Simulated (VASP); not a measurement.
The input files of a VASP run:

**POSCAR**
```
WC
1
    1.4550000000    -2.5201340000     0.0000000000
    1.4550000000     2.5201340000     0.0000000000
    0.0000000000     0.0000000000     2.8400000000
W C
1 1
Direct
  0.0000000000   0.0000000000   0.0000000000
  0.3333330000   0.6666670000   0.5000000000
```

File KPOINTS:
```
Automatic mesh
0
Gamma
11 11 10
0 0 0
```

INCAR:
```
SYSTEM = WC
PREC = Accurate
ENCUT = 520
EDIFF = 1E-6
NELM = 100
ALGO = Normal
LREAL = .FALSE.
LASPH = .TRUE.
ISMEAR = 1
SIGMA = 0.1
GGA = PE
LMAXMIX = 6
LWAVE = .FALSE.
LCHARG = .FALSE.
ISIF = 2
LEPSILON = .TRUE.
```

POTCAR, in this order: W_sv C (PBE.64 set). Program: vasp_std.

Question: Does this input run properly? What does VASP do?

Answer: There is a fault: LEPSILON was set for a metal. The run ends without an error. Against the sound run, the energy per atom (σ→0) stays essentially unchanged; the pressure is nearly the same. VASP also prints finite dielectric and piezoelectric tensors and Born charges, with no physical meaning as static properties of this metal: the response of the free carriers is left out.

### standard output
```
...
RMM:   5    -0.187421454974E+01   -0.18265E-05   -0.11522E-05  4663   0.112E-02
RMM:   6    -0.187421432082E+01    0.22892E-06   -0.30588E-07  3736   0.222E-03
 change of polarisation eV/A/(eV/A) component  2 :     0.775     3.748     0.026
 dielectric tensor                  component  2 :     6.735    33.567     0.223
 Linear response to external field (no local field effect), progress :
  Direction:   3
       N       E                     dE             d eps       ncg     rms          rms(c)
RMM:   1    -0.149860677772E+01   -0.14986E+01   -0.10020E+01  4428   0.105E+01
RMM:   2    -0.160394073612E+01   -0.10533E+00   -0.48981E-02  4379   0.136E+00
RMM:   3    -0.160470128617E+01   -0.76055E-03   -0.25483E-03  4558   0.282E-01
RMM:   4    -0.160474250984E+01   -0.41224E-04   -0.88301E-05  4675   0.519E-02
RMM:   5    -0.160474351418E+01   -0.10043E-05   -0.44117E-06  4401   0.101E-02
RMM:   6    -0.160474352145E+01   -0.72750E-08   -0.25762E-07  3420   0.210E-03
 change of polarisation eV/A/(eV/A) component  3 :     0.561     0.015     3.209
 dielectric tensor                  component  3 :     4.876     0.126    28.885
 Linear response to external field, progress :
  Direction:   1
       N       E                     dE             d eps       ncg     rms          rms(c)
RMM:   1    -0.121546675997E+01   -0.12155E+01   -0.76831E+00 16633   0.105E+01
RMM:   2    -0.138770020754E+01   -0.17223E+00   -0.52517E-02 16917   0.144E+00    0.154E+00
RMM:   3    -0.138368537590E+01    0.40148E-02   -0.11567E-02 16653   0.110E+00    0.894E-01
RMM:   4    -0.141544936668E+01   -0.31764E-01   -0.10370E-02 17192   0.112E+00    0.155E-01
RMM:   5    -0.142296894456E+01   -0.75196E-02   -0.75847E-04 17497   0.305E-01    0.168E-02
RMM:   6    -0.142353094666E+01   -0.56200E-03   -0.73880E-05 18623   0.636E-02    0.720E-03
RMM:   7    -0.142360939465E+01   -0.78448E-04    0.97063E-06 17685   0.183E-02    0.240E-03
RMM:   8    -0.142364505843E+01   -0.35664E-04   -0.15212E-06 18043   0.716E-03    0.953E-04
RMM:   9    -0.142365421880E+01   -0.91604E-05   -0.10082E-06 16707   0.258E-03    0.147E-04
RMM:  10    -0.142365425481E+01   -0.36013E-07    0.21541E-07 11000   0.936E-04    0.117E-04
 change of polarisation eV/A/(eV/A) component  1 :     2.745    -0.001     0.036
 dielectric tensor                  component  1 :    24.848    -0.007     0.315
 Linear response to external field, progress :
  Direction:   2
       N       E                     dE             d eps       ncg     rms          rms(c)
RMM:   1    -0.120048938501E+01   -0.12005E+01   -0.75334E+00  9677   0.105E+01
RMM:   2    -0.138768379290E+01   -0.18719E+00   -0.52223E-02 10009   0.144E+00    0.155E+00
RMM:   3    -0.138369131052E+01    0.39925E-02   -0.11934E-02  9768   0.111E+00    0.894E-01
RMM:   4    -0.141554478685E+01   -0.31853E-01   -0.10728E-02 10013   0.113E+00    0.155E-01
RMM:   5    -0.142295256841E+01   -0.74078E-02   -0.58589E-04 10211   0.309E-01    0.178E-02
RMM:   6    -0.142353902157E+01   -0.58645E-03   -0.32326E-06 10975   0.663E-02    0.838E-03
RMM:   7    -0.142366277058E+01   -0.12375E-03   -0.63818E-06 10366   0.192E-02    0.300E-03
RMM:   8    -0.142368801882E+01   -0.25248E-04    0.12296E-06 11052   0.609E-03    0.112E-03
RMM:   9    -0.142371330147E+01   -0.25283E-04    0.10035E-06  9459   0.194E-03    0.142E-04
RMM:  10    -0.142371300780E+01    0.29367E-06   -0.28668E-07  4627   0.555E-04    0.448E-05
 change of polarisation eV/A/(eV/A) component  2 :     0.276     2.745     0.290
 dielectric tensor                  component  2 :     2.401    24.848     2.518
 Linear response to external field, progress :
  Direction:   3
       N       E                     dE             d eps       ncg     rms          rms(c)
RMM:   1    -0.149858415909E+01   -0.14986E+01   -0.10020E+01  6240   0.105E+01
RMM:   2    -0.160393861673E+01   -0.10535E+00   -0.48970E-02  6229   0.136E+00    0.157E+00
RMM:   3    -0.159896548874E+01    0.49731E-02   -0.10483E-02  5969   0.102E+00    0.917E-01
RMM:   4    -0.163244063450E+01   -0.33475E-01   -0.12277E-02  6373   0.120E+00    0.141E-01
RMM:   5    -0.163832578719E+01   -0.58852E-02   -0.55229E-04  5967   0.266E-01    0.115E-02
RMM:   6    -0.163882098492E+01   -0.49520E-03   -0.37630E-05  6544   0.694E-02    0.725E-03
RMM:   7    -0.163894215320E+01   -0.12117E-03   -0.88675E-06  6337   0.166E-02    0.133E-03
RMM:   8    -0.163894582229E+01   -0.36691E-05   -0.88586E-07  6377   0.475E-03    0.171E-04
RMM:   9    -0.163894637757E+01   -0.55529E-06    0.72971E-08  3941   0.113E-03    0.714E-05
 change of polarisation eV/A/(eV/A) component  3 :     0.452     0.190     3.173
 dielectric tensor                  component  3 :     3.930     1.650    28.568
 Born effective charges drift removed
```

### OUTCAR
```
------------------------ aborting loop because EDIFF is reached ----------------------------------------

 HEAD OF MICROSCOPIC STATIC DIELECTRIC TENSOR (INDEPENDENT PARTICLE, excluding Hartree and local field effects)
 ------------------------------------------------------
          25.131970     0.000000     0.000000
           0.000000    25.131971     0.000000
          -0.000000     0.000000    28.884770
 ------------------------------------------------------

 MACROSCOPIC STATIC DIELECTRIC TENSOR (including local field effects in DFT)
 ------------------------------------------------------
          24.847830     0.000000     0.000000
          -0.000000    24.847831     0.000000
           0.000000     0.000000    28.568289
 ------------------------------------------------------

 PIEZOELECTRIC TENSOR (including local field effects)  for field in x, y, z        (e  Angst)
          XX          YY          ZZ          XY          YZ          ZX
  --------------------------------------------------------------------------------
  x     0.00000     0.00000    -0.00000    -2.48098     0.00000     0.00000
  y    -2.48098     2.48098     0.00000    -0.00000     0.00000     0.00000
  z     0.00000     0.00000     0.00000     0.00000     0.00000     0.00000

 PIEZOELECTRIC TENSOR (including local field effects)  for field in x, y, z        (C/m^2)
          XX          YY          ZZ          XY          YZ          ZX
  --------------------------------------------------------------------------------
  x     0.00000     0.00000    -0.00000    -1.90853     0.00000     0.00000
  y    -1.90853     1.90853     0.00000    -0.00000     0.00000     0.00000
  z     0.00000     0.00000     0.00000     0.00000     0.00000     0.00000

 BORN EFFECTIVE CHARGES (including local field effects) (in |e|, cummulative output)
 ---------------------------------------------------------------------------------
 ion    1
    1     1.14067    -0.00000     0.00000
    2     0.00000     1.14067     0.00000
    3     0.00000    -0.00000     3.39092
 ion    2
    1    -1.14067     0.00000     0.00000
    2     0.00000    -1.14067     0.00000
    3     0.00000     0.00000    -3.39092
```
(Selected blocks of OUTCAR.)

To mend it, drop LEPSILON, since a metal has no finite static dielectric tensor or Born charges. The plain static run on this cell (PBE GGA, plane waves, VASP's PBE PAW potentials (set 64)) converges, and its OSZICAR ends with
```
   1 F= -.22445934E+02 E0= -.22445974E+02  d E =0.118128E-03
```

The compound is WC in the wc structure. The cell was not relaxed at this level.
